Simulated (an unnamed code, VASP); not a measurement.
# Cross-check of V2CO2 between VASP and the unnamed code

Aim: how closely do two programs agree when they are given the same cell, functional and k mesh? The cell is taken from a series of runs on this material, whose earlier steps may have relaxed, scaled, displaced or heated it; both programs get it as it stands.

Calculated with the unnamed code; plane waves, with VASP 6.6.1 beside it; PBEsol.

## Step 1: The starting structure

The cell holds 5 atoms: 1 C, 2 V and 2 O. Cell: a = 2.865 Å, b = 2.865 Å, c = 32.600 Å, α = 90.0°, β = 90.0°, γ = 120.0°. Vacuum lies along c.

## Step 2: unnamed code: zone-centre phonons, PBEsol

The unnamed code runs on its PAW soft_1 files.

Second derivatives magnify differences that forces hide, and they need a tight electronic threshold.

File input.yaml:

```yaml
crystal:
  lattice:
    - [2.8646122498, 0.0, 0.0]
    - [-1.4323061249, 2.4808269803, 0.0]
    - [0.0, 0.0, 32.6]
  atoms:
    - { symbol: C, position: [0.0, 0.0, 0.3067484663] }
    - { symbol: V, position: [0.3333333333, 0.6666666667, 0.3428885828] }
    - { symbol: V, position: [0.6666666667, 0.3333333333, 0.2706083498] }
    - { symbol: O, position: [0.6666666667, 0.3333333333, 0.3739314977] }
    - { symbol: O, position: [0.3333333333, 0.6666666667, 0.2395654348] }
  periodic: [true, true, false]
kpoints:
  mp_grid: { grid: [18, 18, 1] }
hamiltonian:
  xc: pbesol
  pseudopotentials: { kind: paw, paw: { folder: soft_1 }, xc_functional: pbe }
scf:
  occupations: { method: methfessel_paxton, width: 0.2 }
output:
  eigenvalues: true
phonons:
  method: dfpt
```

Started as:

```console
dft run input.yaml --threads 4 --pin off --max-ram 16384MiB --backend cpu --events-out ev --progress --plain --runs-dir out
```

Numbers of over 12 decimals in the logs are rounded to 6 here.

What it wrote:

```text
Warning: crystal.symmetry: narrowed to the stabiliser of the run's FFT grids — unitary ops 12 → 6. A phonons.method: dfpt run fills in the rows of the dynamical matrix that it does not solve by its symmetry operations, which is exact only for operations that map its FFT grids onto themselves: filled in by any other, the frequencies could depend on the order in which like atoms are typed, or, by more than the grids' own error, on where the crystal sits among the grids' points. Excluded: 6 operations. The run can therefore solve more perturbations, solve them on more k-points, or both, and cost more. [rest of the remark cut]
Engine: dft, aarch64-unknown-linux-gnu
Pseudopotentials: kind: paw
Pseudopotential: C, paw, valence charge 4, recommended cutoff 420 eV (normal), soft_1/C.paw
Pseudopotential: V, paw, valence charge 13, recommended cutoff 420 eV (normal), soft_1/V.paw
Pseudopotential: O, paw, valence charge 6, recommended cutoff 420 eV (normal), soft_1/O.paw
Functional definition: PBEsol
  exchange = pbesol_x
  correlation = pbesol_c
Crystal: 5 atoms, lattice volume = 231.675 Å³
Basis set: ecut = 420 eV, 4513 PW (Γ), exchange–correlation on 40×40×450 points (8 copies of the dense FFT grid, shifted against one another)
Bands: 26, of which v1, the nominal top of the filled ones, is band 21 counted from 1 (20 counted from 0)
Symmetry: 12 space group operations
k-points: 91 of 324 (irreducible under 2 space group operations, time reversal used)
Non-local potential: C, projectors of the file, l = 0: 2, l = 1: 2, l = 2: 1
Non-local potential: V, projectors of the file, l = 0: 3, l = 1: 2, l = 2: 3, l = 3: 1
Non-local potential: O, projectors of the file, l = 0: 2, l = 1: 2, l = 2: 1
PAW form: soft (Blöchl's): semilocal exchange-correlation on the pseudo side does not see the compensation charge
PAW frozen core: C, regenerated for the run's functional, and the local potential with it (the file was generated under x = pbe(κ = 0.804, μ = 0.219515), c = pbe(β = 0.066725))
PAW frozen core: V, regenerated for the run's functional, and the local potential with it (the file was generated under x = pbe(κ = 0.804, μ = 0.219515), c = pbe(β = 0.066725))
PAW frozen core: O, regenerated for the run's functional, and the local potential with it (the file was generated under x = pbe(κ = 0.804, μ = 0.219515), c = pbe(β = 0.066725))
PAW one-centre angular grid: C, 110 points (default); XC on 64 Gauss nodes
PAW one-centre angular grid: V, 590 points (default); XC on 64 Gauss nodes
PAW one-centre angular grid: O, 110 points (default); XC on 64 Gauss nodes
Initial density: superposition of atomic densities (neutral atoms: chi_scale 0, normalization atom)
Initial wavefunctions: pseudopotential atomic-orbital guess
Functional: x = pbesol(κ = 0.804, μ = 0.123457), c = pbesol(β = 0.046)
SCF iter   1: F=—  HF=-7147.582325 eV  |F-HF|=—  |Δ(HF+E_count)|=         —  Δρ=1.04e-1  dr2=2.83e1  ethr=3.10e-3  ⟨swp⟩=9.0  Hψ=16601  notcnv=0
preconditioner: auto → LDOS  [metal: Δε(μ)=0.090 eV  Ē_g=10.253 eV  σ=0.200 eV  W_gap=0.37  n_scr=20 (ndim 8)  ℏωp=12.4 eV  f_vac=0.765  D(μ)=1.18/eV (n_scr^D=8)  β→1.0]
SCF iter   2: F=—  HF=-7158.451448 eV  |F-HF|=—  |Δ(HF+E_count)|=    1.09e1  S|Δr|=    0.00e0  Δρ=2.61e-1  dr2=1.66e2  ethr=3.10e-3  ⟨swp⟩=7.3  Hψ=9201  notcnv=0  defer=34  recentre
SCF iter   3: F=—  HF=-7142.517099 eV  |F-HF|=—  |Δ(HF+E_count)|=    1.59e1  S|Δr|=    0.00e0  Δρ=4.54e-2  dr2=5.43e0  ethr=3.10e-3  ⟨swp⟩=5.9  Hψ=9334  notcnv=0  defer=7
SCF iter   4: F=—  HF=-7141.657643 eV  |F-HF|=—  |Δ(HF+E_count)|=   8.59e-1  S|Δr|=    0.00e0  Δρ=1.66e-2  dr2=8.63e-1  ethr=3.10e-3  ⟨swp⟩=3.3  Hψ=5518  notcnv=0
SCF iter   5: F=—  HF=-7141.528728 eV  |F-HF|=—  |Δ(HF+E_count)|=   1.29e-1  S|Δr|=    0.00e0  Δρ=5.38e-3  dr2=6.59e-2  ethr=2.05e-3  ⟨swp⟩=2.6  Hψ=4489  notcnv=0
SCF iter   6: F=—  HF=-7141.516722 eV  |F-HF|=—  |Δ(HF+E_count)|=   1.20e-2  S|Δr|=    0.00e0  Δρ=8.78e-4  dr2=8.99e-4  ethr=1.57e-4  ⟨swp⟩=3.7  Hψ=6109  notcnv=0
SCF iter   7: F=—  HF=-7141.516633 eV  |F-HF|=—  |Δ(HF+E_count)|=   8.97e-5  S|Δr|=    0.00e0  Δρ=5.82e-4  dr2=1.07e-3  ethr=2.14e-6  ⟨swp⟩=3.8  Hψ=5728  notcnv=0
SCF iter   8: F=—  HF=-7141.516523 eV  |F-HF|=—  |Δ(HF+E_count)|=   1.09e-4  S|Δr|=    0.00e0  Δρ=1.14e-4  dr2=3.06e-5  ethr=2.14e-6  ⟨swp⟩=2.9  Hψ=4147  notcnv=0
SCF iter   9: F=—  HF=-7141.516524 eV  |F-HF|=—  |Δ(HF+E_count)|=   5.69e-7  S|Δr|=    0.00e0  Δρ=1.78e-5  dr2=4.05e-7  ethr=7.29e-8  ⟨swp⟩=3.4  Hψ=5502  notcnv=0
SCF iter  10: F=—  HF=-7141.516524 eV  |F-HF|=—  |Δ(HF+E_count)|=   7.62e-8  S|Δr|=    0.00e0  Δρ=3.17e-6  dr2=9.21e-9  ethr=9.63e-10  ⟨swp⟩=4.3  Hψ=6546  notcnv=0
SCF iter  11: F=—  HF=-7141.516524 eV  |F-HF|=—  |Δ(HF+E_count)|=   1.59e-7  S|Δr|=    0.00e0  Δρ=6.26e-7  dr2=5.32e-10  ethr=2.19e-11  ⟨swp⟩=4.2  Hψ=6616  notcnv=0
SCF iter  12: F=-7141.516524 eV  HF=-7141.516524 eV  |F-HF|=8.82e-11  |Δ(HF+E_count)|=   1.15e-8  S|Δr|=    0.00e0  Δρ=1.06e-7  dr2=8.21e-12  ethr=1.00e-12  ⟨swp⟩=14.6  Hψ=24531  notcnv=0
SCF 1 converged in 12 iterations: F = -7141.516524 eV  dr2 = 8.21e-12
  greatest PAW one-centre occupation: 1.000 electrons in one spin orbital (limit 2), on the V atom at site 2 (counted from 0), in its partial waves of l = 0
DFPT response loops at Γ: preconditioner auto → none (partly filled bands, converged f_vac=0.780); β = 0.50; Broyden in place of MSR1
SCF converged after 12 iterations
Stability not checked: this state was not tested for a lower state beside it, because cold or Methfessel-Paxton smearing, or corrected tetrahedra, fill the levels in a way that the test cannot read (fill_not_monotonic; see scf.lower_state_search)
Free energy (F): -7141.516524 eV
Harris-Foulkes:  -7141.516524 eV  (|F-HF|=8.82e-11)
Internal energy: -7141.519351 eV  (E = F + TS)
E sigma→0 (E₀):  -7141.517231 eV
Entropy (-TS):   0.002827 eV (0.565 meV/atom)
Fermi energy:    -6.589471 eV
--- Per-component energies (eV) ---
  E_band       = -1187.475066
  E_kinetic    = 1015.101940
  E_local      = -145582.931587  (includes V_loc(G=0)·N_el)
  E_nonlocal   = 288.564631
  E_hartree    = 72068.094157
  E_xc         = -418.767631
  E_vxc        = -532.349292  (∫ρ·V_xc dr)
  E_paw        = -2603.837405  (= ΣΔE_a)
  E_vpaw       = -512.052456  (= ΣTr[D̂ρ^β])
  E_aug_tail   = 0.003599  (compensation charges beyond the density's cutoff)
  E_ewald      = 68091.861910
  E_core_change = 0.391035  (= ΣΔE_core)
  E_smearing   = 0.002827  (= −TS)
  E_closure    = -0.000000  (closes the sum)
  Σ components = -7141.516524   (vs F -7141.516524, Δ=0.00e0)
--- Band table (eV; the first three rows and the last of 91) ---
  k-point 0: bands = [... 17 lower, -8.1718, -7.4425, -7.4425, -7.3458, -7.3458, -6.2460, -6.2224, -6.2224, ... 1 higher]
  k-point 1: bands = [... 17 lower, -8.1045, -8.0269, -7.9146, -7.0408, -6.9042, -6.2822, -6.1868, -6.0529, ... 1 higher]
  k-point 2: bands = [... 17 lower, -8.8281, -8.3950, -8.0085, -7.0475, -6.5957, -6.1251, -5.9889, -5.8084, ... 1 higher]
  k-point 90: bands = [... 17 lower, -10.4473, -10.1671, -9.7533, -6.7264, -5.9612, -5.7998, -5.3074, -4.9395, ... 1 higher]
--- Phonons (Γ-DFPT): 10 representative perturbations + reference, on 91 of 324 k-points (Σ response iterations 55) ---
  ASR residual: 1.480e-4 → 0.000e0 eV/Å²; symmetrization residual: 8.519e-6 eV/Å²
  The last average, over the group as it would stand without the narrowing to the FFT grids, took up to 1.601e-6 eV/Å² of the zone centre's force constants
  ASR residual per site (eV/Å²): 4.57e-5 1.48e-4 1.46e-4 1.95e-5 2.08e-5
  Γ frequencies (cm⁻¹): 0.00 0.00 0.00 105.52 105.52 299.89 324.61 324.61 368.25 368.25 596.89 599.96 655.10 655.10 760.48
  non-analytic LO–TO correction: not included (Born effective charges unavailable; polar crystals: no LO–TO splitting at Γ)
```

Elapsed: 4 min, on 4 threads of Arm Neoverse V1, shared host; peak memory 2.1 GiB.

[end of part 1 of 3]

[Lines on the potential files, build, host, timing and source positions are cut from VASP's logs without a mark.]

[Logs are printed without paths, hosts, clocks, repeated set-up lines and the standing remarks that a program may print on its own settings, such as how far it seeks lower states.]

[Hosts, paths, dates, database ids (printed as entryN), source tags and the programs' standing remarks are cut or masked in the printed files.]

[VASP runs that did not converge can be left out without a line of their own.]
